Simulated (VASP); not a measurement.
VASP runs on Sc3CuC (a trial cell in the cubic-perovskite structure, space group Pm-3m) share one base input (PBE GGA, plane waves, VASP's PBE PAW potentials (set 64)) and change the settings named in each case.

### KPOINTS
```
Automatic mesh
0
gamma
5 5 5
0 0 0
```

### INCAR
```
# general
SYSTEM  = Sc3CuC
PREC    = Accurate
ENCUT   = 520
LREAL   = F   # projection in real space or not
LASPH   = T   # aspherical one-centre terms

# electronic loop
EDIFF   = 1E-6   # SCF stop (eV)
NELM    = 100
ALGO    = Normal   # blocked Davidson
LMAXMIX = 4   # l cut-off of mixed one-centre charges

# smearing
ISMEAR  = 0   # Gaussian
SIGMA   = 0.05   # width (eV)

# functional
GGA     = PE   # PBE

# ions
ISIF    = 2   # forces and stress, cell fixed

# output
LWAVE   = F
LCHARG  = F
```

### POSCAR
```
Sc3CuC
1
    4.5498600000     0.0000000000     0.0000000000
    0.0000000000     4.5498600000     0.0000000000
    0.0000000000     0.0000000000     4.5498600000
Cu C Sc
1 1 3
Direct
  0.0000000000   0.0000000000   0.0000000000
  0.5000000000   0.5000000000   0.5000000000
  0.0000000000   0.5000000000   0.5000000000
  0.5000000000   0.5000000000   0.0000000000
  0.5000000000   0.0000000000   0.5000000000
```

POTCAR, in this order: Cu C Sc_sv (PBE.64 set). Program: vasp_std.

```tsv
change	pressure (GPa)	−TS (eV)	electronic steps
base run	-3.68	-0.0111	17
EDIFF = 1E-2	-2.67	-0.0109	12
EDIFF = 1E-3	-4.69	-0.0111	13
EDIFF = 1E-4	-3.62	-0.0111	15
EDIFF = 1E-5	-3.72	-0.0111	16
EDIFF = 1E-8	-3.68	-0.0111	19
```

At EDIFF = 1E-2 and 1E-3 the electronic loop stops before the pressure has settled: it misses the value of the tight runs on one side, then on the other.

 

Left out are runs that ran out of time, are held back, or changed the cell or the kind of run, fixed moments of cells without a moment, rows past the twelfth, gaps on odd meshes, pressures of charged cells and columns that move by less than the noise.

The structure was generated: Sc3CuC was put into the cubic-perovskite type (Pm-3m), which need not be its known phase. The cell was not relaxed at this level.
